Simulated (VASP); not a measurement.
Input:

```xyz
6
Lattice="1.6375 -2.8362 0.0000 1.6375 2.8362 0.0000 0.0000 0.0000 13.1984" Properties=species:S:1:pos:R:3 pbc="T T T"
W      1.6375     0.9454     3.2996
W      1.6375    -0.9454     9.8988
Se     1.6375     0.9454    11.5748
Se     1.6375    -0.9454     4.9756
Se     1.6375    -0.9454     1.6236
Se     1.6375     0.9454     8.2227
```

Calculation: PBEsol GGA, VASP's PBE PAW potentials (set 64) (plane waves; VASP). Numerical set-up: 480 eV cut-off, 12×12×4 Γ-centred mesh, Gaussian smearing of 0.050 eV, potentials W_sv Se.

Without a dispersion term in the relaxation, distances and binding between the weakly bound layers, chains or molecules are unreliable, and so is what depends on them. Unless said otherwise, spin-orbit coupling is left out, though it shifts the bands of the heavy elements here.

Each row applies one change to this cell, which was relaxed at other settings and keeps the small stress of the first row; at a fixed cut-off the stress holds a Pulay part, so it need not integrate to ΔE exactly. Stress is in GPa, positive when the cell is compressed; gaps are those on the k-mesh, and 0.00 means metallic.

```csv
change,ΔE (meV/atom),σxx,σyy,σzz,"largest shear component, with its sign (GPa)",largest force (eV/Å),gap (eV)
none,0.0,-0.10,-0.10,0.03,0.00,0.000,1.02
isotropic strain of +1.0 % with the ions relaxed,3.2,-2.34,-2.34,-0.31,0.00,0.001,1.06
isotropic strain of -1.0 % with the ions relaxed,…,…,…,…,…,…,…
isotropic strain of +1.5 % with the ions relaxed,7.1,-3.37,-3.37,-0.42,0.00,0.001,1.08
isotropic strain of -1.5 % with the ions relaxed,7.8,3.81,3.81,0.88,0.00,0.000,0.96
isotropic strain of +2.0 % with the ions relaxed,12.4,-4.34,-4.34,-0.50,0.00,0.000,1.10
isotropic strain of -2.0 % with the ions relaxed,14.1,5.28,5.28,1.29,0.00,0.000,0.93
isotropic strain of +2.5 % with the ions relaxed,…,…,…,…,…,…,…
isotropic strain of -2.5 % with the ions relaxed,22.5,6.85,6.85,1.77,0.00,0.000,0.91
isotropic strain of +3.0 % with the ions relaxed,27.1,-6.13,-6.13,-0.61,0.00,0.000,0.95
isotropic strain of -3.0 % with the ions relaxed,33.1,8.52,8.52,2.34,0.00,0.000,0.87
```

Problem. What belongs in the gaps?

Solution. 
- isotropic strain of +2.5 % with the ions relaxed, ΔE (meV/atom): 19.1
- isotropic strain of +2.5 % with the ions relaxed, σxx: -5.26
- isotropic strain of +2.5 % with the ions relaxed, σyy: -5.26
- isotropic strain of +2.5 % with the ions relaxed, σzz: -0.57
- isotropic strain of +2.5 % with the ions relaxed, largest shear component, with its sign (GPa): 0.00
- isotropic strain of +2.5 % with the ions relaxed, largest force (eV/Å): 0.001
- isotropic strain of +2.5 % with the ions relaxed, gap (eV): 1.03
- isotropic strain of -1.0 % with the ions relaxed, ΔE (meV/atom): 3.4
- isotropic strain of -1.0 % with the ions relaxed, σxx: 2.43
- isotropic strain of -1.0 % with the ions relaxed, σyy: 2.43
- isotropic strain of -1.0 % with the ions relaxed, σzz: 0.53
- isotropic strain of -1.0 % with the ions relaxed, largest shear component, with its sign (GPa): 0.00
- isotropic strain of -1.0 % with the ions relaxed, largest force (eV/Å): 0.001
- isotropic strain of -1.0 % with the ions relaxed, gap (eV): 0.98

Failed runs are left out, and for metals the shear rows, which the mesh's noise covers.

The compound is WSe2 in the 2H layered structure.
